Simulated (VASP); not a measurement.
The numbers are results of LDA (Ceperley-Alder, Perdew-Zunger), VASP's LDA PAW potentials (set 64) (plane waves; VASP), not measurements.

VASP ran on this input.

**KPOINTS**
```
Automatic mesh
0
Gamma
9 9 9
0 0 0
```

**INCAR**
```
EDIFF  =  1E-6   # SCF stop (eV)
LREAL  =  F   # projection in real space or not
SIGMA  =  0.1   # width (eV)
LMAXMIX  =  4
NELM  =  100   # most electronic steps
ISMEAR  =  1   # Methfessel-Paxton
ALGO  =  Normal   # blocked Davidson
IBRION  =  2   # conjugate gradients
LWAVE  =  F
EDIFFG  =  -0.01   # ionic stop
LASPH  =  T   # aspherical one-centre terms
LCHARG  =  F
NSW  =  60   # most ionic steps
ISIF  =  3   # ions, shape and volume
PREC  =  Accurate
ENCUT  =  400
SYSTEM  =  SnSb
```

### POSCAR
```
SnSb
1
    0.0000000000     3.0693100000     3.0693100000
    3.0693100000     0.0000000000     3.0693100000
    3.0693100000     3.0693100000     0.0000000000
Sn Sb
1 1
Direct
  0.5000000000   0.5000000000   0.5000000000
  0.0000000000   0.0000000000   0.0000000000
```

POTCAR, in this order: Sn_d Sb (LDA.64 set). Program: vasp_std.

The run wrote:

OSZICAR:
```
       N       E                     dE             d eps       ncg     rms          rms(c)
DAV:   1     0.101948302077E+03    0.10195E+03   -0.79767E+03   910   0.139E+03
DAV:   2    -0.192009897140E+01   -0.10387E+03   -0.10218E+03   990   0.322E+02
DAV:   3    -0.916156872074E+01   -0.72415E+01   -0.70914E+01  1100   0.877E+01
DAV:   4    -0.933903337314E+01   -0.17746E+00   -0.17655E+00  1098   0.154E+01
DAV:   5    -0.934507852272E+01   -0.60451E-02   -0.60449E-02  1189   0.267E+00    0.274E+00
DAV:   6    -0.931971498569E+01    0.25364E-01   -0.47932E-02  1174   0.280E+00    0.155E+00
DAV:   7    -0.931446274173E+01    0.52522E-02   -0.12833E-02  1155   0.130E+00    0.385E-01
DAV:   8    -0.931383386299E+01    0.62888E-03   -0.14849E-03  1153   0.465E-01    0.533E-02
DAV:   9    -0.931384252622E+01   -0.86632E-05   -0.88610E-05  1110   0.802E-02    0.221E-02
DAV:  10    -0.931384459412E+01   -0.20679E-05   -0.53140E-06  1121   0.286E-02    0.391E-03
DAV:  11    -0.931384466228E+01   -0.68158E-07   -0.37396E-07   650   0.479E-03
   1 F= -.93138447E+01 E0= -.93135208E+01  d E =-.931384E+01
       N       E                     dE             d eps       ncg     rms          rms(c)
DAV:   1    -0.101279861617E+02   -0.81414E+00   -0.16707E+01  1115   0.692E+01    0.495E+00
DAV:   2    -0.948063456803E+01    0.64735E+00   -0.12713E+00  1110   0.228E+01    0.210E+00
DAV:   3    -0.933763679695E+01    0.14300E+00   -0.37547E-01  1100   0.112E+01    0.354E-01
DAV:   4    -0.933269147497E+01    0.49453E-02   -0.13613E-02   995   0.117E+00    0.163E-01
DAV:   5    -0.933100605143E+01    0.16854E-02   -0.12585E-03  1209   0.390E-01    0.447E-02
DAV:   6    -0.933092034442E+01    0.85707E-04   -0.92323E-05  1176   0.117E-01    0.177E-02
DAV:   7    -0.933091749735E+01    0.28471E-05   -0.75113E-06  1010   0.268E-02    0.414E-03
DAV:   8    -0.933091743155E+01    0.65799E-07   -0.34957E-07   570   0.650E-03
   2 F= -.93309174E+01 E0= -.93301960E+01  d E =-.170728E-01
       N       E                     dE             d eps       ncg     rms          rms(c)
DAV:   1    -0.941883402828E+01   -0.87917E-01   -0.19220E+00  1125   0.265E+01    0.155E+00
DAV:   2    -0.935322298515E+01    0.65611E-01   -0.11387E-01  1090   0.666E+00    0.693E-01
DAV:   3    -0.933701675345E+01    0.16206E-01   -0.48355E-02  1095   0.396E+00    0.984E-02
DAV:   4    -0.933653426204E+01    0.48249E-03   -0.15983E-03  1025   0.501E-01    0.466E-02
DAV:   5    -0.933634616857E+01    0.18809E-03   -0.12863E-04  1395   0.116E-01    0.178E-02
DAV:   6    -0.933633446179E+01    0.11707E-04   -0.37653E-05  1095   0.118E-01    0.590E-03
DAV:   7    -0.933633386726E+01    0.59453E-06   -0.26198E-06   587   0.266E-02
   3 F= -.93363339E+01 E0= -.93356691E+01  d E =-.224892E-01
```

### OUTCAR
```
------------------------ aborting loop because EDIFF is reached ----------------------------------------
  FORCE on cell =-STRESS in cart. coord.  units (eV):
  Direction    XX          YY          ZZ          XY          YZ          ZX
  --------------------------------------------------------------------------------------
  Total       -0.0091782     -0.0091782     -0.0091782      0.0000000     -0.0000000      0.0000000
  in kB       -0.2664954     -0.2664954     -0.2664954      0.0000000     -0.0000000      0.0000000
  external PRESSURE =      -0.2664954 kB  Pullay stress =       0.0000000 kB
  volume of cell :       55.18
      direct lattice vectors                 reciprocal lattice vectors
    -0.000000000  3.021684070  3.021684070    -0.165470641  0.165470641  0.165470641
     3.021684070 -0.000000000  3.021684070     0.165470641 -0.165470641  0.165470641
     3.021684070  3.021684070  0.000000000     0.165470641  0.165470641 -0.165470641
  FREE ENERGIE OF THE ION-ELECTRON SYSTEM (eV)
  ---------------------------------------------------
  free  energy   TOTEN  =        -9.3363338673 eV

  energy  without entropy=       -9.3343395761  energy(sigma->0) =       -9.33566910

 reached required accuracy - stopping structural energy minimisation
```
(Selected blocks of OUTCAR.)

### CONTCAR
```
SnSb
   1.00000000000000
    -0.0000000000000000    3.0216840699608283    3.0216840699608283
     3.0216840699608283   -0.0000000000000000    3.0216840699608283
     3.0216840699608283    3.0216840699608283    0.0000000000000000
  Sn              Sb
     1     1
Direct
     0.5000000000000000    0.5000000000000000    0.5000000000000000
     0.0000000000000000    0.0000000000000000    0.0000000000000000
```

Energy and stress use the plane-wave basis of the starting cell.

The structure comes from a computed database's SnSb entry (Fm-3m); how it stands against other phases isn't given here. This run relaxes it. Symmetry was kept, so distortions that lower it aren't found. The electron count is odd and the run is not spin-polarised, which forces a metal.
